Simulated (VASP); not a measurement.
These are LDA (Ceperley-Alder, Perdew-Zunger), VASP's LDA PAW potentials (set 64) (plane waves; VASP 6.6.1) values and carry that method's errors. Each cell was relaxed at this level, without spin-orbit coupling.

Q: Which of these comes out without a gap?
(A) ZrS2, P-3m1 (164)
(B) WSe2, P6_3/mmc (194)
(C) TiS2, P-3m1 (164)
(D) BAs, F-43m (216)

A: C, TiS2, P-3m1 (164). The others have gaps of 0.84 eV (WSe2, P6_3/mmc (194)), 0.45 eV (ZrS2, P-3m1 (164)), 1.10 eV (BAs, F-43m (216)).
